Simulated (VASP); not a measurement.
Computed with PBEsol GGA, VASP's PBE PAW potentials (set 64) (plane waves; VASP).

VASP input:

**POSCAR**
```
ZnSe
1.0
  3.8678329792   0.0000000000   0.0000000000
  0.0000000000   3.8678329792   0.0000000000
  0.0000000000   0.0000000000   5.8362804086
Zn Se
2 2
Cartesian
  0.0000000000   0.0000000000   0.0000000000
  1.9339164896   1.9339164896   2.9181402043
  1.9339164896   0.0000000000   1.4590701022
  0.0000000000   1.9339164896   4.3772103065
```

KPOINTS:
```
Automatic mesh
0
Gamma
6 6 4
0 0 0
```

**INCAR**
```
SYSTEM  =  ZnSe
PREC  =  Accurate; ENCUT  =  500; LREAL  =  F
LASPH  =  T
EDIFF  =  1E-6; NELM  =  100; ALGO  =  Normal
LMAXMIX  =  4
ISMEAR  =  0; SIGMA  =  0.05
GGA  =  PS
IBRION  =  2; NSW  =  30; ISIF  =  3
EDIFFG  =  -0.01
LWAVE  =  F; LCHARG  =  F
LATTICE_CONSTRAINTS  =  .FALSE. .FALSE. .TRUE.
```

POTCAR, in this order: Zn Se (PBE.64 set). Program: vasp_std.

The run wrote:

File OUTCAR:
```
 ion  position               nearest neighbor table
   1  0.000  0.000  0.000-   3 2.42   4 2.42   4 2.42   3 2.42
   2  0.500  0.500  0.500-   3 2.42   4 2.42   3 2.42   4 2.42
   3  0.500  0.000  0.250-   1 2.42   2 2.42   2 2.42   1 2.42
   4  0.000  0.500  0.750-   1 2.42   2 2.42   1 2.42   2 2.42
  LATTYP: Found a simple tetragonal cell.
 ALAT       =     3.8678329792
 C/A-ratio  =     1.5089277226
 Subroutine PRICEL returns following result:
  LATTYP: Found a body centered tetragonal cell.
 ALAT       =     3.8678329792
 C/A-ratio  =     1.5089277226
 Subroutine GETGRP returns: Found  8 space group operations
The static configuration has the point symmetry D_2d.
The dynamic configuration has the point symmetry D_2d.
 Subroutine INISYM returns: Found  8 space group operations
 Subroutine IBZKPT returns following result:
 Found     30 irreducible k-points:

 Following reciprocal coordinates:
            Coordinates               Weight
  0.000000  0.000000  0.000000      1.000000
  0.166667  0.000000  0.000000      4.000000
  0.333333  0.000000  0.000000      4.000000
  0.500000  0.000000  0.000000      2.000000
...
```

File OSZICAR:
```
       N       E                     dE             d eps       ncg     rms          rms(c)
DAV:   1     0.218406548159E+03    0.21841E+03   -0.16993E+04  1320   0.186E+03
DAV:   2     0.519308801593E+01   -0.21321E+03   -0.20845E+03  1374   0.355E+02
DAV:   3    -0.137857493017E+02   -0.18979E+02   -0.18906E+02  1584   0.109E+02
DAV:   4    -0.141156594188E+02   -0.32991E+00   -0.32969E+00  1452   0.148E+01
DAV:   5    -0.141184387230E+02   -0.27793E-02   -0.27790E-02  1560   0.130E+00    0.745E+00
DAV:   6    -0.135103189925E+02    0.60812E+00   -0.18015E+00  1652   0.403E+01    0.565E+00
DAV:   7    -0.135044356989E+02    0.58833E-02   -0.10766E+00  1362   0.660E+00    0.226E+00
DAV:   8    -0.134989358900E+02    0.54998E-02   -0.27736E-02  1718   0.269E+00    0.695E-01
DAV:   9    -0.134979911985E+02    0.94469E-03   -0.81969E-03  1614   0.178E+00    0.110E-01
DAV:  10    -0.134979930701E+02   -0.18716E-05   -0.67304E-04  1596   0.377E-01    0.663E-02
DAV:  11    -0.134980616343E+02   -0.68564E-04   -0.25211E-04  1736   0.187E-01    0.155E-02
DAV:  12    -0.134980571983E+02    0.44361E-05   -0.88430E-05  1742   0.177E-01    0.503E-03
DAV:  13    -0.134980584479E+02   -0.12496E-05   -0.93964E-06  1446   0.281E-02    0.295E-03
DAV:  14    -0.134980581070E+02    0.34083E-06   -0.10766E-06   922   0.165E-02
   1 F= -.13498058E+02 E0= -.13498058E+02  d E =-.134981E+02
```

OUTCAR:
```
------------------------ aborting loop because EDIFF is reached ----------------------------------------
  FORCE on cell =-STRESS in cart. coord.  units (eV):
  Direction    XX          YY          ZZ          XY          YZ          ZX
  --------------------------------------------------------------------------------------
  Total        1.4677635      1.4677635      0.0194348      0.0000000      0.0000000      0.0000000
  in kB       26.9336423     26.9336423      0.3566313      0.0000000      0.0000000      0.0000000
  external PRESSURE =      18.0746386 kB  Pullay stress =       0.0000000 kB
  volume of cell :       87.31
      direct lattice vectors                 reciprocal lattice vectors
     3.867832979  0.000000000  0.000000000     0.258542705  0.000000000  0.000000000
     0.000000000  3.867832979  0.000000000     0.000000000  0.258542705  0.000000000
     0.000000000  0.000000000  5.836280409     0.000000000  0.000000000  0.171342007
  FREE ENERGIE OF THE ION-ELECTRON SYSTEM (eV)
  ---------------------------------------------------
  free  energy   TOTEN  =       -13.4980581070 eV

  energy  without entropy=      -13.4980581070  energy(sigma->0) =      -13.49805811

 reached required accuracy - stopping structural energy minimisation
```
(Selected blocks of OUTCAR.)

The compound is ZnSe in the zinc blende structure. This cell is a film held at an in-plane strain of -3 % and -3 %.
